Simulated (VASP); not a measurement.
# GdAl2: structure and properties in VASP, part 3 of 11

Wanted: the relaxed cell of GdAl2 and its properties. The start is a computed cell from the Materials Project.

VASP 6.6.1, plane waves and PAW; the level of theory is named at each step.

Still holding for the runs below: The k-mesh is coarse for a metal.

So far, largest spin moment in the PAW sphere (μB): step 2 (magnetic order: ferromagnetic) 7.18.

### 3. Magnetic order: antiferromagnetic within the cell

This step: SCAN, DFT+U (Gd f 5 eV), spin-polarised from an antiferromagnetic start; plane waves and PAW (Gd, Al) (VASP 6.6.1).

Next, a pattern with opposite moments.

The input, INCAR:

```
SYSTEM = GdAl2
PREC = Accurate
ENCUT = 450
EDIFF = 1E-06
NELM = 150
ISMEAR = 1
SIGMA = 0.2
LREAL = .FALSE.
ALGO = Normal
METAGGA = SCAN
LASPH = .TRUE.
NBANDS = 33
ISPIN = 2
MAGMOM = 7 -7 0 0 0 0
LDAU = .TRUE.
LDAUTYPE = 2
LDAUL = 3 -1
LDAUU = 5 0
LDAUJ = 0 0
LDAUPRINT = 1
LMAXMIX = 6
AMIX = 0.2
BMIX = 1E-04
AMIX_MAG = 0.8
BMIX_MAG = 1E-04
LORBIT = 11
LWAVE = .FALSE.
LCHARG = .FALSE.
KPAR = 8
ISIF = 2
```

The input, POSCAR:

```
GdAl2
1.0
    0.0000000000      3.9421939115      3.9421939115
    3.9421939115      0.0000000000      3.9421939115
    3.9421939115      3.9421939115      0.0000000000
Gd Al
2 4
Direct
    0.5000000000      0.5000000000      0.5000000000
    0.7500000000      0.7500000000      0.7500000000
    0.1250000000      0.1250000000      0.1250000000
    0.6250000000      0.1250000000      0.1250000000
    0.1250000000      0.6250000000      0.1250000000
    0.1250000000      0.1250000000      0.6250000000
```

The input, KPOINTS:

```
Automatic mesh
0
Gamma
5 5 5
0 0 0
```

The projector-augmented-wave data sets are Gd and Al (PBE family, release 64).

The run is started by

```bash
$ mpirun -np 8 vasp_std
```

The program printed:

```text
[banner, memory and clock lines left out]
running    8 mpi-ranks, on    1 nodes
 distrk:  each k-point on    1 cores,    8 groups
 distr:  one band on    1 cores,    1 groups

 POSCAR found type information on POSCAR GdAl
 POSCAR found :  2 types and       6 ions
 [... a notice as in an earlier step ...]

 [... a notice as in an earlier step ...]

 LDA part: xc-table for (None), standard interpolation
 POSCAR, INCAR and KPOINTS ok, starting setup
 FFT: planning ... GRIDC
 FFT: planning ... GRID_SOFT
 FFT: planning ... GRID
 WAVECAR not read
 entering main loop
       N       E                     dE             d eps       ncg     rms          rms(c)
DAV:   1     0.273828116716E+03    0.27383E+03   -0.15042E+04  1776   0.544E+03
DAV:   2    -0.646800509237E+02   -0.33851E+03   -0.31764E+03  2248   0.567E+02
DAV:   3    -0.137159800904E+03   -0.72480E+02   -0.70731E+02  2315   0.302E+02
DAV:   4    -0.147633889462E+03   -0.10474E+02   -0.10294E+02  2556   0.911E+01
DAV:   5    -0.150301158863E+03   -0.26673E+01   -0.26514E+01  2636   0.381E+01    0.731E+01
DAV:   6    -0.144302099817E+03    0.59991E+01   -0.29764E+01  1850   0.273E+02    0.491E+01
DAV:   7    -0.146569403232E+03   -0.22673E+01   -0.90510E+00  2592   0.416E+01    0.683E+01
DAV:   8    -0.146742757251E+03   -0.17335E+00   -0.14164E+00  2328   0.705E+00    0.685E+01
DAV:   9    -0.146663267123E+03    0.79490E-01   -0.36939E-01  2391   0.588E+00    0.535E+01
DAV:  10    -0.146580917616E+03    0.82350E-01   -0.63264E-01  2385   0.109E+01    0.439E+01
DAV:  11    -0.146642671253E+03   -0.61754E-01   -0.29731E-01  2260   0.945E+00    0.132E+01
DAV:  12    -0.146637968682E+03    0.47026E-02   -0.11357E-01  2088   0.328E+00    0.662E+00
DAV:  13    -0.146636577704E+03    0.13910E-02   -0.67110E-02  2574   0.366E+00    0.627E+00
DAV:  14    -0.146635880418E+03    0.69729E-03   -0.15005E-02  2464   0.910E-01    0.380E+00
DAV:  15    -0.146637165985E+03   -0.12856E-02   -0.60955E-03  2304   0.569E-01    0.626E-01
DAV:  16    -0.146637173447E+03   -0.74619E-05   -0.32556E-03  2519   0.511E-01    0.423E-01
DAV:  17    -0.146637012840E+03    0.16061E-03   -0.10905E-03  2000   0.201E-01    0.234E-01
DAV:  18    -0.146636982439E+03    0.30401E-04   -0.75358E-04  2264   0.186E-01    0.205E-01
DAV:  19    -0.146636968659E+03    0.13780E-04   -0.40224E-04  2032   0.129E-01    0.782E-02
DAV:  20    -0.146636975062E+03   -0.64037E-05   -0.21427E-04  2184   0.106E-01    0.575E-02
DAV:  21    -0.146636981908E+03   -0.68461E-05   -0.95525E-05  1800   0.654E-02    0.326E-02
DAV:  22    -0.146636984122E+03   -0.22137E-05   -0.56360E-05  1800   0.550E-02    0.285E-02
DAV:  23    -0.146636982971E+03    0.11511E-05   -0.29029E-05  1776   0.439E-02    0.109E-02
DAV:  24    -0.146636983738E+03   -0.76658E-06   -0.16382E-05  1840   0.321E-02    0.109E-02
DAV:  25    -0.146636984684E+03   -0.94589E-06   -0.54783E-06  1664   0.237E-02
   1 F= -.14663698E+03 E0= -.14663267E+03  d E =-.129298E-01  mag=     0.0000
```

Wall time 84 s (8 MPI ranks of Intel Xeon 6975P-C (Granite Rapids), shared host); peak memory 2.8 GiB; 8.9 min of CPU time.

From OUTCAR (step 3):

```text
 Found     10 irreducible k-points:

   k-points           NKPTS =     10   k-points in BZ     NKDIM =     10   number of bands    NBANDS=     33

   NELECT =      48.0000    total number of electrons

atom =   1  type =  1  l = 3

 onsite density matrix

spin component  1

  0.9897 -0.0000  0.0002  0.0000 -0.0000  0.0000  0.0000
 -0.0000  0.9893  0.0000  0.0000 -0.0000  0.0000 -0.0000
  0.0002  0.0000  0.9896  0.0000  0.0000  0.0000  0.0000
  0.0000  0.0000  0.0000  0.9898 -0.0000  0.0000 -0.0000
 -0.0000 -0.0000  0.0000 -0.0000  0.9896  0.0000 -0.0002
  0.0000  0.0000  0.0000  0.0000  0.0000  0.9894  0.0000
  0.0000 -0.0000  0.0000 -0.0000 -0.0002  0.0000  0.9897

spin component  2

  0.0021  0.0000 -0.0005 -0.0000 -0.0000 -0.0000 -0.0000
  0.0000  0.0007  0.0000 -0.0000  0.0000 -0.0000  0.0000
 -0.0005  0.0000  0.0023 -0.0000  0.0000  0.0000  0.0000
 -0.0000 -0.0000 -0.0000  0.0017 -0.0000 -0.0000  0.0000
 -0.0000  0.0000  0.0000 -0.0000  0.0023  0.0000  0.0005
 -0.0000 -0.0000  0.0000 -0.0000  0.0000  0.0027 -0.0000
 -0.0000  0.0000  0.0000  0.0000  0.0005 -0.0000  0.0021

 occupancies and eigenvectors

  o =  0.0007  v =  0.0000  0.0000  0.0000  0.0000  0.0000  0.0000  0.0000  0.0000 -1.0000 -0.0000 -0.0000 -0.0000  0.0000 -0.0000      0.0000  0.0000  0.0000  0.0000  0.0000  0.0000  0.0000  0.0000  0.0000  0.0000  0.0000  0.0000  0.0000  0.0000
  o =  0.0017  v =  0.0000  0.0000  0.0000  0.0000  0.0000  0.0000  0.0000  0.7906 -0.0000  0.6124  0.0001  0.0000 -0.0000 -0.0000      0.0000  0.0000  0.0000  0.0000  0.0000  0.0000  0.0000  0.0000  0.0000  0.0000  0.0000  0.0000  0.0000  0.0000
  o =  0.0017  v =  0.0000  0.0000  0.0000  0.0000  0.0000  0.0000  0.0000  0.0000 -0.0000  0.0000  0.0000 -0.6124  0.0000  0.7906      0.0000  0.0000  0.0000  0.0000  0.0000  0.0000  0.0000  0.0000  0.0000  0.0000  0.0000  0.0000  0.0000  0.0000
  o =  0.0017  v =  0.0000  0.0000  0.0000  0.0000  0.0000  0.0000  0.0000 -0.0000 -0.0000 -0.0000  1.0000  0.0000  0.0000 -0.0000      0.0000  0.0000  0.0000  0.0000  0.0000  0.0000  0.0000  0.0000  0.0000  0.0000  0.0000  0.0000  0.0000  0.0000
  o =  0.0027  v =  0.0000  0.0000  0.0000  0.0000  0.0000  0.0000  0.0000  0.0001  0.0000 -0.0002  0.0000 -0.7906  0.0005 -0.6124      0.0000  0.0000  0.0000  0.0000  0.0000  0.0000  0.0000  0.0000  0.0000  0.0000  0.0000  0.0000  0.0000  0.0000
  o =  0.0027  v =  0.0000  0.0000  0.0000  0.0000  0.0000  0.0000  0.0000 -0.6124 -0.0000  0.7906  0.0000 -0.0002 -0.0001 -0.0001      0.0000  0.0000  0.0000  0.0000  0.0000  0.0000  0.0000  0.0000  0.0000  0.0000  0.0000  0.0000  0.0000  0.0000
  o =  0.0027  v =  0.0000  0.0000  0.0000  0.0000  0.0000  0.0000  0.0000 -0.0000 -0.0000  0.0000 -0.0000  0.0004  1.0000  0.0003      0.0000  0.0000  0.0000  0.0000  0.0000  0.0000  0.0000  0.0000  0.0000  0.0000  0.0000  0.0000  0.0000  0.0000
  o =  0.9893  v =  0.0000  1.0000 -0.0000 -0.0000 -0.0000 -0.0000 -0.0000  0.0000  0.0000  0.0000  0.0000  0.0000  0.0000  0.0000      0.0000  0.0000  0.0000  0.0000  0.0000  0.0000  0.0000  0.0000  0.0000  0.0000  0.0000  0.0000  0.0000  0.0000
  o =  0.9894  v =  0.0004 -0.0000 -0.0005 -0.0000 -0.7901  0.0355 -0.6120  0.0000  0.0000  0.0000  0.0000  0.0000  0.0000  0.0000      0.0000  0.0000  0.0000  0.0000  0.0000  0.0000  0.0000  0.0000  0.0000  0.0000  0.0000  0.0000  0.0000  0.0000
  o =  0.9894  v = -0.6124  0.0000  0.7906  0.0000 -0.0005  0.0005 -0.0004  0.0000  0.0000  0.0000  0.0000  0.0000  0.0000  0.0000      0.0000  0.0000  0.0000  0.0000  0.0000  0.0000  0.0000  0.0000  0.0000  0.0000  0.0000  0.0000  0.0000  0.0000
  o =  0.9894  v = -0.0003 -0.0000  0.0004  0.0000 -0.0281 -0.9994 -0.0217  0.0000  0.0000  0.0000  0.0000  0.0000  0.0000  0.0000      0.0000  0.0000  0.0000  0.0000  0.0000  0.0000  0.0000  0.0000  0.0000  0.0000  0.0000  0.0000  0.0000  0.0000
  o =  0.9898  v = -0.0000 -0.0000  0.0000 -0.9999 -0.0073 -0.0000  0.0094  0.0000  0.0000  0.0000  0.0000  0.0000  0.0000  0.0000      0.0000  0.0000  0.0000  0.0000  0.0000  0.0000  0.0000  0.0000  0.0000  0.0000  0.0000  0.0000  0.0000  0.0000
  o =  0.9898  v = -0.0000  0.0000  0.0000 -0.0120  0.6123  0.0000 -0.7905  0.0000  0.0000  0.0000  0.0000  0.0000  0.0000  0.0000      0.0000  0.0000  0.0000  0.0000  0.0000  0.0000  0.0000  0.0000  0.0000  0.0000  0.0000  0.0000  0.0000  0.0000
  o =  0.9898  v =  0.7906  0.0000  0.6124  0.0000 -0.0000  0.0000  0.0000  0.0000  0.0000  0.0000  0.0000  0.0000  0.0000  0.0000      0.0000  0.0000  0.0000  0.0000  0.0000  0.0000  0.0000  0.0000  0.0000  0.0000  0.0000  0.0000  0.0000  0.0000

atom =   2  type =  1  l = 3

 onsite density matrix

spin component  1

  0.0021  0.0000 -0.0005 -0.0000 -0.0000  0.0000 -0.0000
  0.0000  0.0007  0.0000 -0.0000  0.0000 -0.0000 -0.0000
 -0.0005  0.0000  0.0023  0.0000  0.0000  0.0000 -0.0000
 -0.0000 -0.0000  0.0000  0.0017 -0.0000 -0.0000 -0.0000
 -0.0000  0.0000  0.0000 -0.0000  0.0023  0.0000  0.0005
  0.0000 -0.0000  0.0000 -0.0000  0.0000  0.0027  0.0000
 -0.0000 -0.0000 -0.0000 -0.0000  0.0005  0.0000  0.0021

spin component  2

  0.9897 -0.0000  0.0002  0.0000 -0.0000  0.0000  0.0000
 -0.0000  0.9893  0.0000  0.0000 -0.0000 -0.0000 -0.0000
  0.0002  0.0000  0.9896  0.0000  0.0000  0.0000  0.0000
  0.0000  0.0000  0.0000  0.9898 -0.0000  0.0000  0.0000
[...]
o =  0.0027  v = -0.6124 -0.0000  0.7906  0.0000 -0.0001  0.0000 -0.0001  0.0000  0.0000  0.0000  0.0000  0.0000  0.0000  0.0000      0.0000  0.0000  0.0000  0.0000  0.0000  0.0000  0.0000  0.0000  0.0000  0.0000  0.0000  0.0000  0.0000  0.0000
  o =  0.0027  v = -0.0001 -0.0000  0.0001  0.0000  0.7906  0.0001  0.6124  0.0000  0.0000  0.0000  0.0000  0.0000  0.0000  0.0000      0.0000  0.0000  0.0000  0.0000  0.0000  0.0000  0.0000  0.0000  0.0000  0.0000  0.0000  0.0000  0.0000  0.0000
  o =  0.9893  v =  0.0000  0.0000  0.0000  0.0000  0.0000  0.0000  0.0000  0.0000 -1.0000 -0.0000  0.0000  0.0000  0.0000  0.0000      0.0000  0.0000  0.0000  0.0000  0.0000  0.0000  0.0000  0.0000  0.0000  0.0000  0.0000  0.0000  0.0000  0.0000
  o =  0.9894  v =  0.0000  0.0000  0.0000  0.0000  0.0000  0.0000  0.0000 -0.6124 -0.0000  0.7906 -0.0000 -0.0004 -0.0002 -0.0003      0.0000  0.0000  0.0000  0.0000  0.0000  0.0000  0.0000  0.0000  0.0000  0.0000  0.0000  0.0000  0.0000  0.0000
  o =  0.9894  v =  0.0000  0.0000  0.0000  0.0000  0.0000  0.0000  0.0000 -0.0001  0.0000  0.0001  0.0000  0.5279 -0.7444  0.4089      0.0000  0.0000  0.0000  0.0000  0.0000  0.0000  0.0000  0.0000  0.0000  0.0000  0.0000  0.0000  0.0000  0.0000
  o =  0.9894  v =  0.0000  0.0000  0.0000  0.0000  0.0000  0.0000  0.0000  0.0003 -0.0000 -0.0004  0.0000 -0.5885 -0.6677 -0.4559      0.0000  0.0000  0.0000  0.0000  0.0000  0.0000  0.0000  0.0000  0.0000  0.0000  0.0000  0.0000  0.0000  0.0000
  o =  0.9898  v =  0.0000  0.0000  0.0000  0.0000  0.0000  0.0000  0.0000 -0.0000 -0.0000  0.0000 -0.0582 -0.6113 -0.0000  0.7892      0.0000  0.0000  0.0000  0.0000  0.0000  0.0000  0.0000  0.0000  0.0000  0.0000  0.0000  0.0000  0.0000  0.0000
  o =  0.9898  v =  0.0000  0.0000  0.0000  0.0000  0.0000  0.0000  0.0000  0.7906 -0.0000  0.6124  0.0000 -0.0000  0.0000  0.0000      0.0000  0.0000  0.0000  0.0000  0.0000  0.0000  0.0000  0.0000  0.0000  0.0000  0.0000  0.0000  0.0000  0.0000
  o =  0.9898  v =  0.0000  0.0000  0.0000  0.0000  0.0000  0.0000  0.0000 -0.0000  0.0000  0.0000  0.9983 -0.0356  0.0000  0.0460      0.0000  0.0000  0.0000  0.0000  0.0000  0.0000  0.0000  0.0000  0.0000  0.0000  0.0000  0.0000  0.0000  0.0000

 E-fermi :   5.8096

 spin component 1
 k-point     1 :       0.0000    0.0000    0.0000
  band No.  band energies     occupation
    ...
     21       3.3390      1.00000
     22       3.3390      1.00000
     23       3.3391      1.00000
     24       3.5152      1.00000
     25       3.5152      1.00000
     26       6.5367     -0.00000
     27       8.7023     -0.00000
     28       8.7023     -0.00000
     29       8.7027     -0.00000
     30      10.1802      0.00000
    ...

 k-point     2 :       0.2000    0.0000    0.0000
  band No.  band energies     occupation
    ...
     21       3.5583      1.00000
     22       3.5584      1.00000
     23       4.5179      1.00000
     24       4.5180      1.00000
     25       4.7500      1.00000
     26       7.3966     -0.00000
     27       7.9451     -0.00000
     28       8.6048     -0.00000
     29       8.6050     -0.00000
     30       9.3499     -0.00000
    ...

 k-point     3 :       0.4000    0.0000    0.0000
  band No.  band energies     occupation
    ...
     21       3.9312      1.00000
     22       3.9312      1.00000
     23       5.5903      1.03247
     24       5.5905      1.03242
     25       5.7223      0.83347
     26       7.4487     -0.00000
     27       8.0474     -0.00000
     28       8.0475     -0.00000
     29       8.8808     -0.00000
     30       8.8809     -0.00000
    ...

 k-point     4 :       0.2000    0.2000    0.0000
  band No.  band energies     occupation
    ...
     21       3.1990      1.00000
     22       3.8550      1.00000
     23       4.4717      1.00000
     24       4.4718      1.00000
     25       5.1608      1.00002
     26       7.7606     -0.00000
     27       8.2324     -0.00000
     28       8.3920     -0.00000
     29       8.3923     -0.00000
     30       8.8657     -0.00000
    ...

  Total       -0.1722406     -0.1722406     -0.1722406     -0.0000000     -0.0000000     -0.0000000
  in kB       -2.2521757     -2.2521757     -2.2521757     -0.0000000     -0.0000000     -0.0000000
  external PRESSURE =      -2.2521757 kB  Pullay stress =       0.0000000 kB

 POSITION                                       TOTAL-FORCE (eV/Angst)
 -----------------------------------------------------------------------------------
      3.94219      3.94219      3.94219         0.000000      0.000000      0.000000
      5.91329      5.91329      5.91329        -0.000000     -0.000000     -0.000000
      0.98555      0.98555      0.98555        -0.000000     -0.000000     -0.000000
      0.98555      2.95665      2.95665        -0.000000     -0.000000     -0.000000
      2.95665      0.98555      2.95665        -0.000000     -0.000000     -0.000000
      2.95665      2.95665      0.98555        -0.000000     -0.000000     -0.000000
 -----------------------------------------------------------------------------------
    total drift:                               -0.000000     -0.000000      0.000000

  FREE ENERGIE OF THE ION-ELECTRON SYSTEM (eV)
  ---------------------------------------------------
  free  energy   TOTEN  =      -146.6369846835 eV

  energy  without entropy=     -146.6240549266  energy(sigma->0) =     -146.63267476

 total charge
# of ion       s       p       d       f       tot
--------------------------------------------------
    1        2.050   5.596   0.669   6.935  15.250
    2        2.050   5.596   0.669   6.935  15.250
    3        0.421   0.398   0.000   0.000   0.819
    4        0.421   0.398   0.000   0.000   0.819
    5        0.421   0.398   0.000   0.000   0.819
    6        0.421   0.398   0.000   0.000   0.819
--------------------------------------------------
tot          5.782  12.785   1.339  13.870  33.776

 magnetization (x)
# of ion       s       p       d       f       tot
--------------------------------------------------
    1        0.010  -0.084   0.283   6.908   7.118
    2       -0.010   0.084  -0.283  -6.908  -7.118
    3        0.000   0.000   0.000   0.000   0.000
    4        0.000   0.000   0.000   0.000   0.000
    5        0.000   0.000   0.000   0.000   0.000
    6        0.000   0.000   0.000   0.000   0.000
--------------------------------------------------
tot          0.000   0.000   0.000  -0.000  -0.000

[... 8 parts as in an earlier step ...]

[... 4 further parts left out ...]
```

Numbers from this step:

```yaml
scf_cycles: 25
bands: 33
free_energy_toten: -146.6370 eV
energy_at_zero_smearing: -146.6327 eV
fermi_energy: 5.810 eV
pressure: -0.2252 GPa
```

Spin moment in the PAW sphere by atom:

```
atom  spin moment in the PAW sphere (μB)
 Gd1                                7.12
 Gd2                               -7.12
 Al3                                0.00
 Al4                                0.00
 Al5                                0.00
 Al6                                0.00
```

The energy lies +29.1 meV an atom from the first pattern. The run ends antiferromagnetic with a largest moment of 7.12 μB, and the mesh shows no gap.

(Part 3 of 11 ends here.)

[Lines on the potential files, build, host, timing and source positions are cut from VASP's logs without a mark.]

[Logs are printed without paths, hosts, clocks, repeated set-up lines and the standing remarks that a program may print on its own settings, such as how far it seeks lower states.]

[Hosts, paths, dates, database ids (printed as entryN), source tags and the programs' standing remarks are cut or masked in the printed files.]

[A measured line is paired with the nearest computed mode of its activity, which favours agreement.]

[In band tables of VASP the shares of atoms and orbitals are scaled to a sum of 1 inside the atoms' spheres.]
